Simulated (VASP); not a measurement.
Output of a VASP run:

**OUTCAR**
```
 ion  position               nearest neighbor table
   1  0.000  0.000  0.000-   2 2.05   2 2.05   2 2.05   2 2.05   2 2.05   2 2.05
   2  0.500  0.500  0.500-   1 2.05   1 2.05   1 2.05   1 2.05   1 2.05   1 2.05
  LATTYP: Found a face centered cubic cell.
 ALAT       =     4.1000030206
 Subroutine PRICEL returns:
 Original cell was already a primitive cell.
 Subroutine GETGRP returns: Found 48 space group operations
The static configuration has the point symmetry O_h .
The dynamic configuration has the point symmetry O_h .
 Subroutine INISYM returns: Found 48 space group operations
 Subroutine IBZKPT returns following result:
 Found    165 irreducible k-points:

 Following reciprocal coordinates:
            Coordinates               Weight
  0.000000  0.000000  0.000000      1.000000
  0.058824  0.000000  0.000000      8.000000
  0.117647  0.000000  0.000000      8.000000
  0.176471  0.000000  0.000000      8.000000
  0.235294  0.000000  0.000000      8.000000
  0.294118  0.000000  0.000000      8.000000
  0.352941  0.000000  0.000000      8.000000
  0.411765  0.000000  0.000000      8.000000
  0.470588  0.000000  0.000000      8.000000
  0.058824  0.058824  0.000000      6.000000
  0.117647  0.058824  0.000000     24.000000
  0.176471  0.058824  0.000000     24.000000
  0.235294  0.058824  0.000000     24.000000
  0.294118  0.058824  0.000000     24.000000
  0.352941  0.058824  0.000000     24.000000
  0.411765  0.058824  0.000000     24.000000
  0.470588  0.058824  0.000000     24.000000
 -0.470588  0.058824  0.000000     24.000000
 -0.411765  0.058824  0.000000     24.000000
 -0.352941  0.058824  0.000000     24.000000
 -0.294118  0.058824  0.000000     24.000000
 -0.235294  0.058824  0.000000     24.000000
 -0.176471  0.058824  0.000000     24.000000
 -0.117647  0.058824  0.000000     24.000000
 -0.058824  0.058824  0.000000     12.000000
  0.117647  0.117647  0.000000      6.000000
  0.176471  0.117647  0.000000     24.000000
  0.235294  0.117647  0.000000     24.000000
  0.294118  0.117647  0.000000     24.000000
  0.352941  0.117647  0.000000     24.000000
  0.411765  0.117647  0.000000     24.000000
  0.470588  0.117647  0.000000     24.000000
 -0.470588  0.117647  0.000000     24.000000
 -0.411765  0.117647  0.000000     24.000000
 -0.352941  0.117647  0.000000     24.000000
 -0.294118  0.117647  0.000000     24.000000
 -0.235294  0.117647  0.000000     24.000000
 -0.176471  0.117647  0.000000     24.000000
 -0.117647  0.117647  0.000000     12.000000
  0.176471  0.176471  0.000000      6.000000
   k-points           NKPTS =    165   k-points in BZ     NKDIM =    165   number of bands    NBANDS=     13
   number of dos      NEDOS =    601   number of ions     NIONS =      2
   total plane-waves  NPLWV =  13824
   dimension x,y,z NGX =    24 NGY =   24 NGZ =   24
   dimension x,y,z NGXF=    48 NGYF=   48 NGZF=   48
   ions per type =               1   1
   PREC   = accura    normal or accurate (medium, high low for compatibility)
   ISTART =      0    job   : 0-new  1-cont  2-samecut
   ICHARG =      2    charge: 1-file 2-atom 10-const
   ISPIN  =      1    spin polarized calculation?
   LNONCOLLINEAR =      F non collinear calculations
   LSORBIT =      F    spin-orbit coupling
   INIWAV =      1    electr: 0-lowe 1-rand  2-diag
   ENCUT  =  520.0 eV  38.22 Ry    6.18 a.u.   5.39  5.39  5.39*2*pi/ulx,y,z
   NELM   =    100;   NELMIN=  2; NELMDL= -5     # of ELM steps
   EDIFF  = 0.1E-06   stopping-criterion for ELM
   LREAL  =      F    real-space projection
   NLSPLINE    = F    spline interpolate recip. space projectors
   LMAXMIX     =    4 max onsite mixed and CHGCAR
   VOSKOWN=      0    Vosko Wilk Nusair interpolation
   EDIFFG = 0.1E-05   stopping-criterion for IOM
   NSW    =      0    number of steps for IOM
   NBLOCK =      1;   KBLOCK =      1    inner block; outer block
   IBRION =     -1    ionic relax: 0-MD 1-quasi-New 2-CG
...
```

OSZICAR:
```
       N       E                     dE             d eps       ncg     rms          rms(c)
DAV:   1     0.152740060016E+03    0.15274E+03   -0.10144E+04  4295   0.158E+03
DAV:   2    -0.133492565494E+02   -0.16609E+03   -0.16161E+03  4635   0.428E+02
DAV:   3    -0.205099819827E+02   -0.71607E+01   -0.70974E+01  4639   0.924E+01
DAV:   4    -0.206074218071E+02   -0.97440E-01   -0.97412E-01  4940   0.104E+01
DAV:   5    -0.206086189142E+02   -0.11971E-02   -0.11914E-02  4716   0.103E+00    0.309E+01
DAV:   6    -0.164426856201E+02    0.41659E+01   -0.32298E+01  5399   0.734E+01    0.984E+00
DAV:   7    -0.154496971242E+02    0.99299E+00   -0.83396E+00  5000   0.369E+01    0.101E+01
DAV:   8    -0.153284581074E+02    0.12124E+00   -0.85106E-01  4571   0.141E+01    0.138E+00
DAV:   9    -0.153026078872E+02    0.25850E-01   -0.69944E-02  4678   0.404E+00    0.336E-01
DAV:  10    -0.153019330093E+02    0.67488E-03   -0.61308E-03  4548   0.988E-01    0.315E-01
DAV:  11    -0.153017438283E+02    0.18918E-03   -0.14651E-03  4340   0.500E-01    0.125E-01
DAV:  12    -0.153017278763E+02    0.15952E-04   -0.29225E-04  4350   0.224E-01    0.504E-02
DAV:  13    -0.153017232208E+02    0.46555E-05   -0.26745E-05  4330   0.702E-02    0.816E-03
DAV:  14    -0.153017237032E+02   -0.48233E-06   -0.71663E-07  4792   0.112E-02    0.172E-03
DAV:  15    -0.153017234332E+02    0.27000E-06   -0.17019E-07  2956   0.650E-03    0.107E-03
DAV:  16    -0.153017234184E+02    0.14770E-07   -0.28381E-08  2145   0.183E-03
   1 F= -.15301723E+02 E0= -.15301723E+02  d E =0.000000E+00
```

OUTCAR:
```
------------------------ aborting loop because EDIFF is reached ----------------------------------------
  FORCE on cell =-STRESS in cart. coord.  units (eV):
  Direction    XX          YY          ZZ          XY          YZ          ZX
  --------------------------------------------------------------------------------------
  Total       -0.0218378     -0.0218378     -0.0218378      0.0000000     -0.0000000      0.0000000
  in kB       -2.0306158     -2.0306158     -2.0306158      0.0000000     -0.0000000      0.0000000
  external PRESSURE =      -2.0306158 kB  Pullay stress =       0.0000000 kB
  volume of cell :       17.23
      direct lattice vectors                 reciprocal lattice vectors
     0.000000000  2.050001510  2.050001510    -0.243902259  0.243902259  0.243902259
     2.050001510  0.000000000  2.050001510     0.243902259 -0.243902259  0.243902259
     2.050001510  2.050001510  0.000000000     0.243902259  0.243902259 -0.243902259
  FREE ENERGIE OF THE ION-ELECTRON SYSTEM (eV)
  ---------------------------------------------------
  free  energy   TOTEN  =       -15.3017234184 eV

  energy  without entropy=      -15.3017234184  energy(sigma->0) =      -15.30172342

 total charge

# of ion       s       p       d       tot
------------------------------------------
    1        2.243   6.289   3.181  11.713
    2        1.244   2.529   0.000   3.773
--------------------------------------------------
tot          3.487   8.818   3.181  15.486
```
(Selected blocks of OUTCAR.)

**POSCAR**
```
VN
1
    0.0000000000     2.0500015103     2.0500015103
    2.0500015103     0.0000000000     2.0500015103
    2.0500015103     2.0500015103     0.0000000000
V N
1 1
Direct
  0.0000000000   0.0000000000   0.0000000000
  0.5000000000   0.5000000000   0.5000000000
```

Q: Reconstruct the remaining input files.

A: Several could match; the one computed here: the input of the run itself, optB86b-vdW, plane waves, VASP's PBE PAW potentials (set 64).

### INCAR
```
! general
SYSTEM  =VN
PREC    =Accurate
ENCUT   =520   ! plane-wave cut-off (eV)
LREAL   =.FALSE.   ! projection in real space or not
LASPH   =.TRUE.   ! aspherical one-centre terms

! electronic loop
EDIFF   =1E-7   ! SCF stop (eV)
NELM    =100
ALGO    =Normal
LMAXMIX =4   ! l cut-off of mixed one-centre charges

! smearing
ISMEAR  =-5

! functional
GGA     =MK
LUSE_VDW=.TRUE.
AGGAC   =0.0
PARAM1  =0.1234
PARAM2  =1.0

! ions
ISIF    =2   ! forces and stress, cell fixed

! output
LWAVE   =.FALSE.
LCHARG  =.TRUE.
LORBIT  =11
NEDOS   =601   ! DOS grid
```

### KPOINTS
```
Automatic mesh
0
Gamma
  17 17 17
```

POTCAR, in this order: V_sv N (PBE.64 set). Program: vasp_std.

For a metal the tetrahedron method with Blöchl corrections gives inexact stress and forces.

The compound is VN in the rock salt structure, which distorts at low temperature. It was relaxed first. The run is not spin-polarised, so no magnetic state was tried. VASP warned that the highest band is occupied, so more bands are needed.
